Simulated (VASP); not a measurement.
AlInSb₂ (space group R3m), an ordered model of the alloy (Al,In)Sb with Al and In in alternate layers: the formation energy from VASP (plane waves, PAW) at two levels of theory. The references are the elements' solids at the same level; no temperature or zero-point terms are added. Spin-orbit coupling is left out.

| level | formation energy (eV/atom) |
|---|---|
| LDA | -0.101 |
| PBEsol | -0.077 |

The cell of the LDA run:

AlInSb₂ has the trigonal space group R3m, hexagonal axes (No. 160), Pearson symbol hR4. Lattice parameters: a = 4.452 Å, b = 4.452 Å, c = 21.683 Å, α = 90.00°, β = 90.00°, γ = 120.00°. Al on 3a has 4 Sb at 2.639–2.691 Å (tetrahedral). In on 3a is surrounded by 4 Sb at 2.758–2.792 Å (tetrahedral). Sb1 on 3a is coordinated by 1 Al at 2.639 Å and 3 In at 2.758 Å (tetrahedral). Sb2 on 3a sees 3 Al at 2.691 Å and 1 In at 2.792 Å (tetrahedral). (Neighbours: up to the widest gap in distance over summed covalent radii, below 1.35, at either atom; cation-cation and far metal-metal contacts left out.)
(The calculation used a cell of 4 atoms; values per cell refer to that cell.)

Only levels that ran to the end are used. Left out are those held back, those with too coarse a band path, GW runs whose mesh misses a band edge, hybrids' fits of cells that aren't cubic and levels without matching references; a question may draw on a part of the rest.
